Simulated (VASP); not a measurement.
VASP ran on this input.

### KPOINTS
```
kpoints
0
G
4 4 6
```

File POSCAR:
```
Ti2N
1
    4.8734950000     0.0000000000     0.0000000000
    0.0000000000     4.8734950000     0.0000000000
    0.0000000000     0.0000000000     2.9902040000
Ti N
4 2
Direct
  0.2960000000   0.2960000000   0.0000000000
  0.2040000000   0.7960000000   0.5000000000
  0.7040000000   0.7040000000   0.0000000000
  0.7960000000   0.2040000000   0.5000000000
  0.0000000000   0.0000000000   0.0000000000
  0.5000000000   0.5000000000   0.5000000000
```

**INCAR**
```
# general
SYSTEM =Ti2N
PREC   =Accurate
ENCUT  =400
LREAL  =.False.
LASPH  =.True.

# electronic loop
EDIFF  =1E-6
NELM   =100
ALGO   =Normal
LMAXMIX=4

# smearing
ISMEAR =-1
SIGMA  =0.136

# functional
GGA    =PS

# ions
IBRION =2
NSW    =50
ISIF   =3
EDIFFG =-0.01

# output
LWAVE  =.False.
LCHARG =.False.
```

POTCAR, in this order: Ti_sv N (PBE.64 set). Program: vasp_std.

**Question.** Translate this PBEsol calculation to the unnamed code.

**Answer.** One equivalent input (not run):
Unnamed-code input:
```yaml
crystal:
  lattice:
    - [4.8734950, 0.0000000, 0.0000000]
    - [0.0000000, 4.8734950, 0.0000000]
    - [0.0000000, 0.0000000, 2.9902040]
  atoms:
    - { symbol: Ti, position: [0.2960000, 0.2960000, 0.0000000] }
    - { symbol: Ti, position: [0.2040000, 0.7960000, 0.5000000] }
    - { symbol: Ti, position: [0.7040000, 0.7040000, 0.0000000] }
    - { symbol: Ti, position: [0.7960000, 0.2040000, 0.5000000] }
    - { symbol: N, position: [0.0000000, 0.0000000, 0.0000000] }
    - { symbol: N, position: [0.5000000, 0.5000000, 0.5000000] }
kpoints:
  mp_grid: { grid: [4, 4, 6] }
hamiltonian:
  xc: pbesol
  pseudopotentials: { kind: paw }
scf:
  occupations: { method: fermi_dirac, width: 0.136 }
  max_iter: 100
relax:
  max_steps: 50
  f_tol: 0.01
  cell: {}
output: { forces: true, stress: true, eigenvalues: true }
```
What does not carry over: each code has its own PAW files, so the cut-off isn't converted (ENCUT is set for VASP's; basis.ecutwfc is left out, and the unnamed code then takes the one that its files recommend); the unnamed code stops its SCF on the density residual and VASP on the energy change (EDIFF).

The structure comes from a measured Ti2N entry (P4_2/mnm) of the Crystallography Open Database, whose conditions weren't checked. This run relaxes it. Symmetry was kept, so distortions that lower it aren't found. The k-mesh is coarse (spacing up to 0.35 per Å, 2π included), so the numbers may not be converged in it. The run is one of a series of settings (EDIFFG = -0.01, IBRION = 2, ISIF = 3, NSW = 50 against the base run), some of them coarse on purpose.
